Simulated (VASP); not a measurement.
These are PBE GGA, VASP's PBE PAW potentials (set 64) (plane waves; VASP 6.6.1) values and carry that method's errors.

The input files of a VASP run:

**INCAR**
```
LORBIT  =  11
GGA  =  PE   # PBE
ALGO  =  Normal   # blocked Davidson
PREC  =  Normal
LCHARG  =  .FALSE.
NELMIN  =  4
SYSTEM  =  CaS(110) slab
ISMEAR  =  0
DIPOL  =  0.5 0.5 0.5
NELM  =  100   # most electronic steps
IDIPOL  =  3
LVHAR  =  .TRUE.
LDIPOL  =  .TRUE.
SIGMA  =  0.05   # width (eV)
LASPH  =  .TRUE.   # aspherical one-centre terms
EDIFF  =  1E-6
LWAVE  =  .FALSE.
LREAL  =  .FALSE.   # projection in real space or not
ENCUT  =  400   # plane-wave cut-off (eV)
```

### KPOINTS
```
Automatic mesh
0
Gamma
5 4 1
0 0 0
```

### POSCAR
```
CaS(110) slab
4.0420970
  1.0000000940   0.0000000000   0.0000000000
  0.0000000000   1.4142135494   0.0000000000
  0.0000000000   0.0000000000   6.7281552601
Ca S
6 6
Cartesian
  0.0000000000   0.0000000000   2.1581962963
  0.5000000470   0.7071067747   2.5816256568
  0.0000000000   0.0000000000   3.1304305056
  0.5000000470   0.7071067747   3.5977247545
  0.0000000000   0.0000000000   4.1465296033
  0.5000000470   0.7071067747   4.5699589637
  0.5000000470   0.0000000000   2.6087719097
  0.0000000000   0.7071067747   2.1106999433
  0.5000000470   0.0000000000   3.6167187600
  0.0000000000   0.7071067747   3.1114365001
  0.5000000470   0.0000000000   4.6174553168
  0.0000000000   0.7071067747   4.1193833504
```

POTCAR, in this order: Ca_sv S (PBE.64 set). Program: vasp_std. Read from the step before: WAVECAR.

**Question.** Estimate the energy per atom (σ→0).

**Answer.** 
```
Item                            Value
---------------------  --------------
energy per atom (σ→0)  -4.963 eV/atom
```

**OSZICAR**
```
       N       E                     dE             d eps       ncg     rms          rms(c)
DAV:   1    -0.595597110212E+02   -0.59560E+02   -0.22882E-06   843   0.276E-03    0.449E-04
DAV:   2    -0.595597110381E+02   -0.16923E-07   -0.18659E-07   745   0.154E-03    0.370E-04
DAV:   3    -0.595597110428E+02   -0.46866E-08   -0.79241E-08   729   0.936E-04    0.346E-04
DAV:   4    -0.595597110484E+02   -0.55779E-08   -0.49765E-08   659   0.800E-04
   1 F= -.59559711E+02 E0= -.59559711E+02  d E =-.287778E-13
```

The cell is a thin slab with vacuum, built from CaS (rock salt): (110) face.
